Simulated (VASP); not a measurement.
An input for the unnamed code (written as the equivalent of a VASP run, and not itself run):

Unnamed-code input:
```yaml
crystal:
  lattice:
    - [1.7188458, 0.9923765, 6.1605855]
    - [-1.7188458, 0.9923765, 6.1605855]
    - [0.0000000, -1.9847520, 6.1605855]
  atoms:
    - { symbol: K, position: [1.0000000, 1.0000000, 1.0000000] }
    - { symbol: Y, position: [0.5000000, 0.5000000, 0.5000000] }
    - { symbol: O, position: [0.2286539, 0.2286539, 0.2286539] }
    - { symbol: O, position: [0.7713461, 0.7713461, 0.7713461] }
kpoints:
  mp_grid: { grid: [8, 8, 8] }
hamiltonian:
  xc: pbesol
  pseudopotentials: { kind: paw }
scf:
  occupations: { method: tetrahedron }
  max_iter: 100
output: { forces: true, stress: true, eigenvalues: true }
```

Write the VASP files for the same calculation (PBEsol).

One answer among several that fit: 
### INCAR
```
# general
SYSTEM  = KYO2
PREC    = Accurate
ENCUT   = 520
LREAL   = .FALSE.
LASPH   = .TRUE.

# electronic loop
EDIFF   = 1E-7
NELM    = 100
ALGO    = Normal
LMAXMIX = 4

# smearing
ISMEAR  = -5

# functional
GGA     = PS

# ions
ISIF    = 2

# output
LWAVE   = .FALSE.
LCHARG  = .TRUE.
LORBIT  = 11
NEDOS   = 601

# other
LEFG    = .TRUE.
```

**KPOINTS**
```
kpoints
0
gamma
8 8 8
```

POSCAR:
```
KYO2
6.4724070
  0.2655651604   0.1533241775   0.9518229456
 -0.2655651604   0.1533241775   0.9518229456
  0.0000000000  -0.3066482022   0.9518229457
K Y O
1 1 2
Cart
  0.0000000000   0.0000001528   2.8554688369
  0.0000000000   0.0000000764   1.4277344184
  0.0000000000   0.0000000349   0.6529139774
 -0.0000000000   0.0000001179   2.2025548595
```

POTCAR, in this order: K_sv Y_sv O (PBE.64 set). Program: vasp_std.

What does not carry over: each code has its own PAW files, so the cut-off isn't converted (ENCUT is set for VASP's; basis.ecutwfc is left out, and the unnamed code then takes the one that its files recommend); the unnamed code stops its SCF on the density residual and VASP on the energy change (EDIFF); the field gradients of LEFG aren't asked of the other code.

The structure comes from a computed database's KYO2 entry (R-3m); how it stands against other phases isn't given here. It was relaxed first.
